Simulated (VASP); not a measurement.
**BaO$_{2}$ (space group Cmmm): computed properties**

All values below come from LDA (Ceperley-Alder, Perdew-Zunger), VASP's LDA PAW potentials (set 64) (plane waves; VASP).

- space group = Cmmm (65)
- cell = a = 3.934 Å, b = 6.798 Å, c = 3.473 Å, α = β = γ = 90.00°
- volume per atom = 15.48 Å^3/atom
- band gap (over mesh and band path) = 1.46 eV
- smallest direct gap (over mesh and band path) = 1.70 eV
- band-edge character = indirect, T to Γ
- density = 6.05 g/cm³
- optical Γ-point spectrum = 52, 175, 181, 214, 266, 869 cm⁻¹

```
CELL_PARAMETERS angstrom
      1.96721    -3.39914     0.00000
      1.96721     3.39914     0.00000
      0.00000     0.00000     3.47294
ATOMIC_POSITIONS crystal
  Ba 0.00000 0.00000 0.00000
  O  0.39067 0.60933 0.50000
  O  0.60933 0.39067 0.50000
```

Unless said otherwise, spin-orbit coupling is left out, though it shifts the bands of the heavy elements here.

The structure comes from a computed database's BaO2 entry (Cmmm); how it stands against other phases isn't given here. It was relaxed first, which changed the volume by -17 %. Symmetry was kept, and the relaxed cell is unstable to shear at this level (C44 = -22 GPa), so these values belong to a structure held by its symmetry, not to a minimum.
